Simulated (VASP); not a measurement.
# Si (a cell with a defect) in VASP: a series of runs, part 2 of 2

VASP 6.6.1. Earlier steps stand in the parts before.

### 3 Single point, LDA

INCAR

```
SYSTEM = Si
ALGO = Normal
EDIFF = 1E-7
ENCUT = 520
ISIF = 2
ISMEAR = 0
LASPH = .True.
LCHARG = .False.
LREAL = Auto
LWAVE = .False.
NBANDS = 163
NELECT = 250.0
NELM = 100
PREC = Accurate
SIGMA = 0.05
```

KPOINTS

```
k-points
0
Gamma
  1 1 1
  0 0 0
```

POSCAR

```
Si
1.0
   10.8600000000      0.0000000000      0.0000000000
    0.0000000000     10.8600000000      0.0000000000
    0.0000000000      0.0000000000     10.8600000000
Si
63
Direct
    0.5016655188     -0.0002675513      0.0002675513
    0.6251227884      0.1250549032      0.1248772116
    0.7501007950      0.2498992050     -0.0001007950
    0.8749450968      0.3748772116      0.1248772116
    0.7497324487     -0.0002675513      0.2483344812
    0.8750000000      0.1250000000      0.3750000000
   -0.0001007950      0.0001007950     -0.0001007950
    0.1248772116      0.1249450968      0.1248772116
    0.2483344812      0.2502675513      0.0002675513
    0.3772814341      0.3755526845      0.1255526845
    0.4999312671      0.5000687329     -0.0009361954
    0.6244473155      0.6227185659      0.1255526845
    0.7497324487      0.7516655188      0.0002675513
    0.8750549032      0.8751227884      0.1248772116
    0.2500687329      0.0009361954      0.2500687329
    0.3750000000      0.1250000000      0.3750000000
    0.4999312671      0.2490638046      0.2500687329
    0.6244473155      0.3755526845      0.3727185659
    0.7509361954      0.5000687329      0.2500687329
    0.8750000000      0.6250000000      0.3750000000
    0.4999312671      0.0009361954      0.4999312671
    0.6251227884      0.1249450968      0.6251227884
    0.7497324487      0.2502675513      0.5016655188
    0.8750549032      0.3748772116      0.6251227884
    0.7501007950      0.0001007950      0.7501007950
    0.8750000000      0.1250000000      0.8750000000
    0.0002675513      0.4983344812      0.0002675513
    0.1255526845      0.6272814341      0.1255526845
    0.2500687329      0.7499312671     -0.0009361954
    0.3727185659      0.8744473155      0.1255526845
    0.0002675513      0.2502675513      0.2483344812
    0.1255526845      0.3755526845      0.3772814341
    0.2452752914      0.4952752914      0.2452752914
    0.2452752914      0.7547247086      0.5047247086
    0.5047247086      0.7547247086      0.2452752914
    0.6244473155      0.8744473155      0.3772814341
    0.0002675513     -0.0002675513      0.5016655188
    0.1248772116      0.1250549032      0.6251227884
    0.2500687329      0.2490638046      0.4999312671
    0.3727185659      0.3755526845      0.6244473155
    0.5047247086      0.4952752914      0.5047247086
    0.6244473155      0.6272814341      0.6244473155
    0.7509361954      0.7499312671      0.4999312671
    0.8749450968      0.8751227884      0.6251227884
    0.2483344812     -0.0002675513      0.7497324487
    0.3750000000      0.1250000000      0.8750000000
    0.5016655188      0.2502675513      0.7497324487
    0.6251227884      0.3748772116      0.8750549032
    0.7497324487      0.4983344812      0.7497324487
    0.8750000000      0.6250000000      0.8750000000
   -0.0009361954      0.7499312671      0.2500687329
    0.1255526845      0.8744473155      0.3727185659
   -0.0009361954      0.5000687329      0.4999312671
    0.1255526845      0.6227185659      0.6244473155
    0.3772814341      0.8744473155      0.6244473155
   -0.0001007950      0.2498992050      0.7501007950
    0.1248772116      0.3748772116      0.8749450968
    0.2500687329      0.5000687329      0.7509361954
    0.3750000000      0.6250000000      0.8750000000
    0.4999312671      0.7499312671      0.7509361954
    0.6251227884      0.8751227884      0.8749450968
    0.0002675513      0.7516655188      0.7497324487
    0.1248772116      0.8751227884      0.8750549032
```

Potentials or basis: VASP PAW LDA potentials, release 64 (Si).

Launch:

```sh
> cat potpaw_LDA.64/Si/POTCAR > POTCAR
> mpirun -np 1 vasp_gam > vasp.out
```

Wall time 3.1 min (1 thread of Intel Xeon 6975P-C (Granite Rapids), shared host); peak memory 0.69 GiB.

It converged, with:

- Free energy: -377.6632 eV
- Largest force: 0.017 eV/Å

Forces in eV/Å, atoms in the order of the input:
```
Si  -0.004 -0.006  0.006
Si  -0.010 -0.004  0.010
Si   0.010 -0.010 -0.010
Si   0.004  0.010  0.010
Si  -0.006 -0.006  0.004
Si   0.000  0.000  0.000
Si  -0.010  0.010 -0.010
Si   0.010  0.004  0.010
Si   0.004  0.006  0.006
Si   0.004 -0.005 -0.005
Si  -0.005  0.005  0.005
Si   0.005 -0.004 -0.005
Si  -0.006 -0.004  0.006
Si  -0.004 -0.010  0.010
Si   0.005 -0.005  0.005
Si   0.000  0.000  0.000
Si  -0.005  0.005  0.005
Si   0.005 -0.005 -0.004
Si  -0.005  0.005  0.005
Si   0.000  0.000  0.000
Si  -0.005 -0.005 -0.005
Si  -0.010  0.004 -0.010
Si  -0.006  0.006 -0.004
Si  -0.004  0.010 -0.010
Si   0.010  0.010  0.010
Si   0.000  0.000  0.000
Si   0.006  0.004  0.006
Si  -0.005  0.004 -0.005
Si   0.005 -0.005  0.005
Si  -0.004  0.005 -0.005
Si   0.006  0.006  0.004
Si  -0.005 -0.005  0.004
Si  -0.001 -0.001 -0.001
Si  -0.001  0.001  0.001
Si   0.001  0.001 -0.001
Si   0.005  0.005  0.004
Si   0.006 -0.006 -0.004
Si   0.010 -0.004 -0.010
Si   0.005  0.005 -0.005
Si  -0.004 -0.005  0.005
Si   0.001 -0.001  0.001
Si   0.005  0.004  0.005
Si  -0.005 -0.005 -0.005
Si   0.004 -0.010 -0.010
Si   0.004 -0.006 -0.006
Si   0.000  0.000  0.000
Si  -0.004  0.006 -0.006
Si  -0.010  0.010 -0.004
Si  -0.006  0.004 -0.006
Si   0.000  0.000  0.000
Si   0.005 -0.005  0.005
Si  -0.005  0.005 -0.004
Si   0.005  0.005 -0.005
Si  -0.005 -0.004  0.005
Si   0.004  0.005  0.005
Si  -0.010 -0.010  0.010
Si   0.010  0.010  0.004
Si   0.005  0.005 -0.005
Si   0.000  0.000  0.000
Si  -0.005 -0.005 -0.005
Si  -0.010 -0.010  0.004
Si   0.006 -0.004 -0.006
Si   0.010 -0.010 -0.004
```

Levels at points of the mesh, in eV from the Fermi level:
| k point | band 122 | band 123 | band 124 | band 125 | band 126 | band 127 | band 128 | band 129 |
| --- | --- | --- | --- | --- | --- | --- | --- | --- |
| (0.00, 0.00, 0.00) | -1.14 | -0.25 | -0.25 | -0.25 | 0.63 | 0.63 | 0.63 | 0.73 |

Caveat: the k points lie up to 0.58 Å⁻¹ apart; the cell carries a net charge on a neutralising background, which shifts energy and pressure; the cell is charged against a uniform background, so pressure and absolute levels hang on convention.

### 4 Single point, LDA

INCAR

```
SYSTEM = Si
PREC     = Accurate       ! precision mode
ENCUT    = 520            ! plane-wave cutoff, eV
EDIFF    = 1E-6           ! SCF threshold, eV
ISMEAR   = 0              ! smearing method
SIGMA    = 0.05           ! smearing width, eV
LREAL    = Auto         
LASPH    = .TRUE.         ! aspherical terms in the spheres
NELM     = 100            ! most SCF steps
ALGO     = Normal         ! electronic algorithm
ISIF     = 2              ! what is computed and relaxed
LWAVE    = .FALSE.        ! write WAVECAR
LCHARG   = .FALSE.        ! write CHGCAR
GGA      = CA             ! functional
NBANDS   = 163            ! bands
NELECT   = 250.0
```

KPOINTS

```
Automatic mesh
0
G
  1 1 1
  0 0 0
```

POSCAR

```
Si
1.0
   10.8600000000      0.0000000000      0.0000000000
    0.0000000000     10.8600000000      0.0000000000
    0.0000000000      0.0000000000     10.8600000000
Si
63
Direct
    0.5004321363     -0.0003232044     -0.0003000000
    0.6256018416      0.1248025783      0.1244714549
    0.7504674954      0.2496826888     -0.0003945672
    0.8753680479      0.3745605893      0.1244427256
    0.7503365562     -0.0003575506      0.2496497238
    0.8756358195      0.1244512891      0.3729642726
    0.0003443831     -0.0002597606     -0.0005911602
    0.1237089319      0.1243921731      0.1248986188
    0.2503858195      0.2496631676     -0.0003419890
    0.3771381215      0.3749284530      0.1248000000
    0.5004823204      0.4996417127     -0.0006173112
    0.6252179558      0.6230046961      0.1248062615
    0.7504885820      0.7496616943     -0.0004270718
    0.8756811234      0.8763419890      0.1248472376
    0.2529475138     -0.0006375691      0.2499430018
    0.3752649171      0.1256530387      0.3748443831
    0.5004739411      0.2496143646      0.2496145488
    0.6252394107      0.3748987109      0.3730173112
    0.7505468692      0.4996520258      0.2495918048
    0.8744672192      0.6248683241      0.3748165746
    0.5001464088     -0.0006358195      0.4972341621
    0.6252059853      0.1244210866      0.6262873849
    0.7504581952      0.2496772560      0.4996841621
    0.8757656538      0.3749504604      0.6262286372
    0.7505587477     -0.0003207182      0.7496346225
    0.8753389503      0.1249544199      0.8746372928
    0.0004290055      0.4997029466     -0.0003249540
    0.1256009208      0.6247918048      0.1237315838
    0.2503632597      0.7496576427     -0.0002684162
    0.3752720994      0.8744517495      0.1236939227
    0.0004162063      0.2497915285      0.2496728361
    0.1256106814      0.3736526703      0.3749244015
    0.2479621547      0.4998160221      0.2499624309
    0.3816133517      0.6183758748      0.3684475138
    0.5002136280      0.7520835175      0.2499606814
    0.6263943831      0.8744453959      0.3749150092
    0.0006821363     -0.0006214549      0.5020135359
    0.1256480663      0.1255164825      0.6244746777
    0.2504238490      0.2496192449      0.4997493554
    0.3752084715      0.3737280847      0.6245229282
    0.5001238490      0.4999214549      0.5020982505
    0.6263932781      0.6248246777      0.6245122468
    0.7504593923      0.7496441989      0.4997098527
    0.8745154696      0.8744604052      0.6244607735
    0.2480442910     -0.0006604052      0.7494614180
    0.3770821363      0.1245081031      0.8744234807
    0.5004638122      0.2497918969      0.7496480663
    0.6256823204      0.3745489871      0.8747036832
    0.7504616943      0.4996715470      0.7496206262
    0.8757409761      0.6230759669      0.8743335175
    0.0007398711      0.7472220074      0.2499541436
    0.1192966851      0.8808214549      0.3685137201
    0.0007110497      0.4999898711      0.4972043278
    0.1195046041      0.6187633517      0.6305103131
    0.3814965930      0.8807463168      0.6308280847
    0.0005465930      0.2496846225      0.7495495396
    0.1238327808      0.3749826888      0.8743756906
    0.2527465930      0.5000206262      0.7493534991
    0.3751639963      0.6249042357      0.8756227440
    0.5001026703      0.7472677716      0.7493981584
    0.6251965930      0.8763288214      0.8744042357
    0.0007848987      0.7520652855      0.7493119705
    0.1255885820      0.8744823204      0.8756270718
```

Launch:

```sh
> cat potpaw_LDA.64/Si/POTCAR > POTCAR
> mpirun -np 1 vasp_gam > vasp.out
```

Wall time 2.5 min (1 thread of Intel Xeon 6975P-C (Granite Rapids), shared host); peak memory 0.68 GiB.

Results (log left out):

| Item | Value |
| --- | --- |
| Free energy | -377.6611 eV |
| Largest force | 0.029 eV/Å |

Forces on the atoms (eV/Å):
```
Si   0.004  0.005 -0.004
Si  -0.013 -0.010  0.014
Si   0.002  0.000  0.002
Si   0.004  0.009  0.015
Si   0.005  0.002 -0.006
Si  -0.004  0.003  0.003
Si   0.000  0.003  0.015
Si   0.002  0.001 -0.001
Si   0.002  0.001  0.001
Si  -0.005 -0.005  0.000
Si   0.001  0.002  0.014
Si   0.001  0.001 -0.002
Si  -0.002  0.002  0.004
Si  -0.001  0.000 -0.002
Si  -0.015  0.004 -0.002
Si   0.009 -0.006 -0.007
Si   0.004  0.004 -0.004
Si   0.001  0.000  0.000
Si  -0.006 -0.003 -0.003
Si   0.006 -0.008 -0.007
Si  -0.005  0.000  0.009
Si   0.000  0.002  0.004
Si   0.001 -0.001 -0.004
Si  -0.006 -0.003  0.005
Si  -0.006  0.004  0.003
Si   0.003 -0.013 -0.004
Si   0.000 -0.005 -0.007
Si  -0.008 -0.009  0.007
Si   0.004  0.000 -0.002
Si   0.011  0.008  0.006
Si   0.000 -0.010 -0.009
Si  -0.009  0.004 -0.008
Si   0.014  0.003 -0.005
Si  -0.015  0.021  0.013
Si  -0.005 -0.014 -0.004
Si  -0.002  0.010 -0.011
Si  -0.002  0.003 -0.004
Si  -0.010 -0.004  0.009
Si   0.005 -0.002 -0.005
Si   0.007  0.006  0.008
Si   0.004 -0.001 -0.007
Si  -0.009 -0.006  0.007
Si  -0.002 -0.003 -0.002
Si   0.004  0.011  0.010
Si   0.005  0.006 -0.002
Si   0.000 -0.002  0.004
Si   0.006 -0.009  0.002
Si  -0.014  0.008 -0.009
Si   0.005 -0.004  0.002
Si  -0.004 -0.002  0.004
Si  -0.002  0.012 -0.005
Si   0.019 -0.017  0.010
Si   0.006  0.005  0.004
Si   0.014  0.013 -0.015
Si  -0.010 -0.012 -0.023
Si  -0.003  0.001  0.005
Si  -0.008 -0.006  0.006
Si   0.004  0.005 -0.006
Si   0.008 -0.010 -0.011
Si   0.005  0.002 -0.001
Si   0.005  0.003  0.001
Si   0.002 -0.002 -0.002
Si  -0.007  0.004 -0.004
```

Levels at points of the mesh, in eV from the Fermi level:
| k point | band 121 | band 122 | band 123 | band 124 | band 125 | band 126 | band 127 | band 128 | band 129 | band 130 |
| --- | --- | --- | --- | --- | --- | --- | --- | --- | --- | --- |
| (0.00, 0.00, 0.00) | -1.13 | -1.13 | -0.25 | -0.25 | -0.25 | 0.64 | 0.65 | 0.65 | 0.74 | 0.75 |

Caveat: the k points lie up to 0.58 Å⁻¹ apart; the cell carries a net charge on a neutralising background, which shifts energy and pressure; the cell is charged against a uniform background, so pressure and absolute levels hang on convention.
